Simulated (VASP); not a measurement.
Calculation: PBEsol GGA, VASP's PBE PAW potentials (set 64) (plane waves; VASP).

VASP ran on this input.

**INCAR**
```
SYSTEM = SnS2
PREC = Accurate; ENCUT = 400; LREAL = .FALSE.
LASPH = .TRUE.
EDIFF = 1E-6; NELM = 100; ALGO = Normal
LMAXMIX = 4
ISMEAR = 0; SIGMA = 0.05
GGA = PS
IBRION = 2; NSW = 60; ISIF = 3
EDIFFG = -0.02
LWAVE = .FALSE.; LCHARG = .FALSE.
```

KPOINTS:
```
Automatic mesh
0
Gamma
  6 6 2
```

File POSCAR:
```
SnS2
1
    3.6495084630     0.0000000000     0.0000000000
   -1.8247542315     3.1605665701     0.0000000000
    0.0000000000    -0.0000000000    12.0728592948
Sn S
2 4
Direct
  0.3333330000   0.6666670000   0.6250193477
  0.6666670000   0.3333330000   0.1250193477
  0.6666670000   0.3333330000   0.7471690451
  0.3333330000   0.6666670000   0.2471690451
  1.0000000000   0.0000000000   0.0028116072
  0.0000000000   0.0000000000   0.5028116072
```

POTCAR, in this order: Sn_d S (PBE.64 set). Program: vasp_std.

Without a dispersion term in the relaxation, distances and binding between the weakly bound layers, chains or molecules are unreliable, and so is what depends on them.

Problem. What does the run give for the energy per atom (σ→0)?

Solution. 
* **energy per atom (σ→0)**: -4.755 eV/atom

File OSZICAR:
```
...
DAV:   8    -0.285285175698E+02    0.17955E-01   -0.12219E-01  1236   0.310E+00    0.941E-01
DAV:   9    -0.285287945014E+02   -0.27693E-03   -0.66165E-03  1136   0.463E-01    0.248E-01
DAV:  10    -0.285287899295E+02    0.45718E-05   -0.87270E-04  1262   0.275E-01    0.172E-01
DAV:  11    -0.285288291680E+02   -0.39239E-04   -0.24890E-04  1129   0.908E-02    0.323E-02
DAV:  12    -0.285288328106E+02   -0.36426E-05   -0.12001E-05  1019   0.226E-02    0.147E-02
DAV:  13    -0.285288349773E+02   -0.21667E-05   -0.74322E-06   939   0.198E-02    0.580E-03
DAV:  14    -0.285288351820E+02   -0.20470E-06   -0.58414E-07   693   0.665E-03
   1 F= -.28528835E+02 E0= -.28528835E+02  d E =-.285288E+02
```

The structure comes from a computed database's SnS2 entry (P6_3mc); how it stands against other phases isn't given here. It was relaxed first. The start is the result of an earlier pass.
